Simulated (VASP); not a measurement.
Input for VASP

### POSCAR
```
MnAs
1
    1.8291337948    -3.1681521923     0.0000000000
    1.8291337948     3.1681521923    -0.0000000000
    0.0000000000    -0.0000000000     5.4944431018
Mn As
2 2
Direct
  1.0000000000   0.0000000000   0.5000000000
  1.0000000000   0.0000000000   0.0000000000
  0.3333330000   0.6666670000   0.2500000000
  0.6666670000   0.3333330000   0.7500000000
```

### INCAR
```
MAGMOM=2.8 2.8 -0.1 -0.1
LASPH=T   ! aspherical one-centre terms
EDIFFG=-0.02   ! ionic stop
IBRION=2
ENCUT=520   ! plane-wave cut-off (eV)
SIGMA=0.1   ! width (eV)
PARAM1=0.1833333333
PARAM2=0.22
GGA=BO
LUSE_VDW=T
PREC=Accurate
ISMEAR=1   ! Methfessel-Paxton
ALGO=Normal   ! blocked Davidson
SYSTEM=MnAs
LREAL=F
NSW=60   ! most ionic steps
ISPIN=2
NELM=100
LORBIT=10
LWAVE=F
ISIF=3
EDIFF=1E-6
LCHARG=F
AGGAC=0.0
LMAXMIX=4
```

File KPOINTS:
```
Automatic mesh
0
Gamma
9 9 5
0 0 0
```

POTCAR, in this order: Mn_pv As (PBE.64 set). Program: vasp_std.

Task: Translate this optB88-vdW calculation to Quantum ESPRESSO's pw.x.

Result: One equivalent input (not run):
```
&CONTROL
  calculation = 'vc-relax'
  pseudo_dir = './pseudo'
  outdir = './out'
  tprnfor = .true.
  tstress = .true.
  nstep = 60
  forc_conv_thr = 0.00078
/
&SYSTEM
  ibrav = 0
  nat = 4
  ntyp = 2
  ecutwfc = 96
  occupations = 'smearing'
  smearing = 'methfessel-paxton'
  degauss = 0.00735
  input_dft = 'vdw-df-obk8'
  nspin = 2
  starting_magnetization(1) = 0.28
  starting_magnetization(2) = -0.01
/
&ELECTRONS
  conv_thr = 7.3e-08
  electron_maxstep = 100
/
&IONS
/
&CELL
/
ATOMIC_SPECIES
  Mn 54.938 Mn.upf
  As 74.922 As.upf
CELL_PARAMETERS angstrom
     1.8291338   -3.1681522    0.0000000
     1.8291338    3.1681522   -0.0000000
     0.0000000   -0.0000000    5.4944431
ATOMIC_POSITIONS crystal
  Mn   1.0000000  0.0000000  0.5000000
  Mn   1.0000000  0.0000000  0.0000000
  As   0.3333330  0.6666670  0.2500000
  As   0.6666670  0.3333330  0.7500000
K_POINTS automatic
  9 9 5 0 0 0
```
What does not carry over: the potentials are each code's own (VASP's PAW set, PseudoDojo norm-conserving files in pw.x), so ENCUT and ecutwfc are chosen apart and not converted; conv_thr bounds pw.x's estimated SCF error, while EDIFF bounds the energy change between steps; starting_magnetization is a fraction of the valence charge and MAGMOM a moment in μB, so they match only roughly; forc_conv_thr acts on force components and is met together with etot_conv_thr.

The compound is MnAs in the NiAs type structure. It was relaxed first, which changed the volume by -7 %. The start is the result of an earlier pass.
